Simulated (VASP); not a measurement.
VASP runs on CdIn2Se4 (space group I-42m) share one base input (PBEsol GGA, plane waves, VASP's PBE PAW potentials (set 64)) and change the settings named in each case.

**POSCAR**
```
Cd(InSe2)2
7.2787890
 -0.4011154878   0.4011154878   0.8235367174
  0.4011154878  -0.4011154878   0.8235367174
  0.4011154878   0.4011154878  -0.8235367174
Cd In Se
1 2 4
Cart
  0.0000000000   0.0000000000   0.8235367174
 -0.0000000000   0.4011154878   0.4117683587
  0.4011154878   0.0000000000   0.4117683587
  0.1813122228   0.1813122228   0.1933993627
 -0.2198032650   0.2198032650   0.6301373547
  0.2198032650   0.2198032650   1.0169360802
  0.2198032650  -0.2198032650   0.6301373547
```

### KPOINTS
```
Automatic mesh
0
Gamma
3 3 3
0 0 0
```

### INCAR
```
SYSTEM = Cd(InSe2)2
PREC = Accurate
ENCUT = 300
EDIFF = 1E-6
NELM = 100
ALGO = Normal
LREAL = .FALSE.
LASPH = .TRUE.
ISMEAR = 0
SIGMA = 0.01
GGA = PS
LMAXMIX = 4
LWAVE = .FALSE.
LCHARG = .FALSE.
ISIF = 2
```

POTCAR, in this order: Cd In_d Se (PBE.64 set). Program: vasp_std.

```tsv
change	E(σ→0) (eV/atom)	pressure (GPa)
base run	-3.7519	-0.94
GGA removed, POTCAR Cd In_d Se (LDA.64 set)	-4.0170	-2.56
GGA_COMPAT = .FALSE., LNONCOLLINEAR = .TRUE., LSORBIT = .TRUE., MAGMOM = 0.0 0.0 0.0 0.0 0.0 0.0 0.0 0.0 0.0 0.0 0.0 0.0 0.0 0.0 0.0 0.0 0.0 0.0 0.0 0.0 0.0, program vasp_ncl	-3.7778	-0.94
KPOINTS 5×5×5 Γ-centred mesh	-3.7550	?
```

Problem. What belongs in the gaps?

Solution. 
- KPOINTS 5×5×5 Γ-centred mesh, pressure (GPa): -0.95

Energies of different potentials or functionals have different zeros.  Unless said otherwise, spin-orbit coupling is left out, though it shifts the bands of the heavy elements here. At 300 eV the pressure can carry a Pulay error.

Left out are runs that ran out of time, are held back, or changed the cell or the kind of run, fixed moments of cells without a moment, rows past the twelfth, gaps on odd meshes, pressures of charged cells and columns that move by less than the noise.

The structure comes from a computed database's CdIn2Se4 entry (I-42m); how it stands against other phases isn't given here. The cell was not relaxed at this level.
